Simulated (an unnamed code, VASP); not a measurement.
# Al26Pt (Al wire along [110], 3 atoms a period) in two plane-wave programs, part 3 of 3

One calculation is typed for both programs; each brings its own data sets. How far apart do they land? Of the first pair: The structure shown is the start of the unnamed-code relaxation below; VASP solves that cell, so the two are compared at the walk's first step.

VASP 6.6.1 and the unnamed code.

So far. Step 4 (Comparison): The forces differ by 2.0 meV/Å r.m.s., which is 0.8 % of the r.m.s. force of 0.269 eV/Å (both taken over all components). Moments aren't recorded for both runs of this pair, so they may hold unlike magnetic states. Step 5 (unnamed code: relaxation, PBE): This is the run of step 2 again, met here at its other cell.

## (6) VASP: single point, PBE, relaxed atoms in a fixed cell, pair 2

Level of this step: PBE, zero-moment start; plane waves and PAW (Al, Pt) (VASP).

The same cell, functional, mesh and smearing now go to VASP, with its own data sets.

Input file INCAR:

```
SYSTEM = Al26Pt
PREC = Accurate
ENCUT = 400
EDIFF = 1E-06
NELM = 200
ISMEAR = -1
SIGMA = 0.1
LREAL = .FALSE.
ALGO = Normal
GGA = PE
NBANDS = 64
ISPIN = 2
MAGMOM = 0 -0 0 -0 0 -0 0 0 0 -0 -0 -0 0 0 -0 -0 -0 0 0 0 -0 -0 -0 0 0 0 -0
LASPH = .TRUE.
LMAXMIX = 4
LORBIT = 11
LWAVE = .FALSE.
LCHARG = .FALSE.
ISIF = 2
GGA_COMPAT = .FALSE.
KPAR = 2
```

Input file POSCAR:

```
Al26Pt
1.0
    8.8200000000      0.0000000000      0.0000000000
    0.0000000000      9.6570000000      0.0000000000
    0.0000000000      0.0000000000     22.5051610223
Al Pt
26 1
Direct
    0.3805687200      0.3522543870      0.0000000000
    0.6243500880      0.4999850570      0.0555555560
    0.3805687200      0.6477157270      0.0000000000
    0.3805687200      0.3522543870      0.1111111110
    0.6243500880      0.4999850570      0.1666666670
    0.3805687200      0.6477157270      0.1111111110
    0.3805687200      0.3522543870      0.2222222220
    0.6243500880      0.4999850570      0.2777777780
    0.3805687200      0.6477157270      0.2222222220
    0.3554915859      0.3610308797      0.3332836047
    0.6066452380      0.4999850570      0.3906873778
    0.3554915859      0.6389392343      0.3332836047
    0.4210609612      0.3047540060      0.4415921540
    0.4210609612      0.6952161080      0.4415921540
    0.4174830946      0.3066117868      0.5560719255
    0.6097701316      0.4999850570      0.6072372450
    0.4174830946      0.6933583272      0.5560719255
    0.3805687200      0.3522543870      0.6666666670
    0.6243500880      0.4999850570      0.7222222220
    0.3805687200      0.6477157270      0.6666666670
    0.3805687200      0.3522543870      0.7777777780
    0.6243500880      0.4999850570      0.8333333330
    0.3805687200      0.6477157270      0.7777777780
    0.3805687200      0.3522543870      0.8888888890
    0.6243500880      0.4999850570      0.9444444440
    0.3805687200      0.6477157270      0.8888888890
    0.5388627526      0.4999850570      0.4990173679
```

Input file KPOINTS:

```
Automatic mesh
0
Gamma
1 1 2
0 0 0
```

The projector-augmented-wave data sets are Al and Pt (PBE family, release 64).

The run is started by

```bash
mpirun -np 4 vasp_std
```

What it wrote:

```text
[banner, memory and clock lines left out]
running    4 mpi-ranks, on    1 nodes
[...]
[... a notice as in an earlier step ...]

 LDA part: xc-table for (Slater+PW92), standard interpolation
 POSCAR, INCAR and KPOINTS ok, starting setup
[...]
entering main loop
       N       E                     dE             d eps       ncg     rms          rms(c)
DAV:   1     0.283668308780E+03    0.28367E+03   -0.20973E+04   512   0.753E+02
DAV:   2    -0.465147368930E+02   -0.33018E+03   -0.31690E+03   664   0.130E+02
DAV:   3    -0.871130763357E+02   -0.40598E+02   -0.38942E+02   816   0.398E+01
DAV:   4    -0.888062898903E+02   -0.16932E+01   -0.16829E+01   656   0.907E+00
[...]
DAV:  19    -0.824420060550E+02   -0.48132E-04   -0.34161E-05   576   0.227E-02    0.462E-03
DAV:  20    -0.824420126135E+02   -0.65585E-05   -0.15457E-05   560   0.149E-02    0.254E-03
DAV:  21    -0.824420133247E+02   -0.71123E-06   -0.16923E-06   496   0.521E-03
   1 F= -.82442013E+02 E0= -.82190478E+02  d E =-.503072E+00  mag=    -0.0000
```

From OUTCAR (step 6):

```text
  Total       -2.3616237     -2.2165226    -10.5911711      0.0000000      0.0000000     -0.1002825
  in kB       -1.9739145     -1.8526347     -8.8524121      0.0000000      0.0000000     -0.0838191
  external PRESSURE =      -4.2263205 kB  Pullay stress =       0.0000000 kB

 POSITION                                       TOTAL-FORCE (eV/Angst)
 -----------------------------------------------------------------------------------
      3.35662      3.40172      0.00000        -0.002937     -0.033927      0.000527
      5.50677      4.82836      1.25029        -0.033170      0.000000     -0.063052
      3.35662      6.25499      0.00000        -0.002937      0.033927      0.000527
      3.35662      3.40172      2.50057         0.001228     -0.128020      0.005084
      5.50677      4.82836      3.75086        -0.030441      0.000000     -0.011288
      3.35662      6.25499      2.50057         0.001228      0.128020      0.005084
      3.35662      3.40172      5.00115         0.109444     -0.128989      0.001708
      5.50677      4.82836      6.25143        -0.151381      0.000000      0.209070
      3.35662      6.25499      5.00115         0.109444      0.128989      0.001708
      3.13544      3.48648      7.50060        -0.001647     -0.001251     -0.015687
      5.35061      4.82836      8.79248         0.058584      0.000000     -0.008296
      3.13544      6.17024      7.50060        -0.001647      0.001251     -0.015687
      3.71376      2.94301      9.93810        -0.030703     -0.023949     -0.017710
      3.71376      6.71370      9.93810        -0.030703      0.023949     -0.017710
[...]
-----------------------------------------------------------------------------------
    total drift:                               -0.000156      0.000000      0.000091

  FREE ENERGIE OF THE ION-ELECTRON SYSTEM (eV)
  ---------------------------------------------------
  free  energy   TOTEN  =       -82.4420133247 eV

  energy  without entropy=      -81.9389416982  energy(sigma->0) =      -82.19047751

 magnetization (x)
# of ion       s       p       d       tot
------------------------------------------
    1        0.000  -0.000   0.000   0.000
    2        0.000  -0.000   0.000  -0.000
    3        0.000  -0.000   0.000   0.000
    4        0.000  -0.000   0.000   0.000
    5       -0.000  -0.000   0.000  -0.000
    6        0.000  -0.000   0.000   0.000
    7       -0.000  -0.000   0.000  -0.000
    8       -0.000   0.000   0.000  -0.000
    9       -0.000  -0.000   0.000  -0.000
   10       -0.000   0.000   0.000   0.000
   11        0.000   0.000   0.000   0.000
   12       -0.000   0.000   0.000   0.000
   13       -0.000   0.000   0.000  -0.000
[...]
--------------------------------------------------
tot          0.000  -0.000  -0.000  -0.000

[... 2 parts as in an earlier step ...]

[... 1 further part left out ...]
[key lines of the parts left out:]
E-fermi :  -1.4229
```

## (7) Differences

What differs besides the data sets and the points named for the pairs above, as far as they apply: the data sets hold 96 valence electrons in the unnamed code (on its default PAW (the set named soft_2) files) and 88 in VASP. Total energies have different zeros and are not compared.

Forces on 10 of the 27 atoms, those with the largest forces and the largest differences (eV/Å; atoms numbered as in POSCAR):

```csv
atom,"unnamed code x, y, z","VASP x, y, z"
Al7,"0.112, -0.129, 0.003","0.109, -0.129, 0.002"
Al8,"-0.149, 0.000, 0.208","-0.151, 0.000, 0.209"
Al9,"0.112, 0.129, 0.003","0.109, 0.129, 0.002"
Al13,"-0.031, -0.034, -0.022","-0.031, -0.024, -0.018"
Al14,"-0.031, 0.034, -0.022","-0.031, 0.024, -0.018"
Al15,"-0.005, -0.011, -0.004","-0.003, -0.002, -0.007"
Al19,"0.031, 0.000, -0.220","0.032, 0.000, -0.218"
Al20,"-0.048, -0.116, 0.046","-0.048, -0.114, 0.048"
Al24,"0.051, -0.125, 0.006","0.049, -0.127, 0.006"
Al26,"0.051, 0.125, 0.006","0.049, 0.127, 0.006"
```

The forces differ by 2.7 meV/Å r.m.s., which is 4.3 % of the r.m.s. force of 0.062 eV/Å (both taken over all components).

## (8) Results

```
r.m.s. force difference (single point, PBE, start cell, pair 1)                    : 0.75 % of the r.m.s. force
r.m.s. force difference (single point, PBE, relaxed atoms in a fixed cell, pair 2) : 2.7 meV/Å
```

**Reading.** The r.m.s. force difference is 0.75 % of the r.m.s. force (single point, PBE, start cell, pair 1), within the 3 % picked in this series as the mark of a large difference. The data sets hold unlike numbers of valence electrons (96 in the unnamed code and 88 in VASP), so part of the differences may come from the potentials. Such differences can come from data sets, numerical settings and the points named under the comparisons, not from the functional's error against experiment.

[Lines on the potential files, build, host, timing and source positions are cut from VASP's logs without a mark.]

[Logs are printed without paths, hosts, clocks, repeated set-up lines and the standing remarks that a program may print on its own settings, such as how far it seeks lower states.]

[Hosts, paths, dates, database ids (printed as entryN), source tags and the programs' standing remarks are cut or masked in the printed files.]

[VASP runs that did not converge can be left out without a line of their own.]
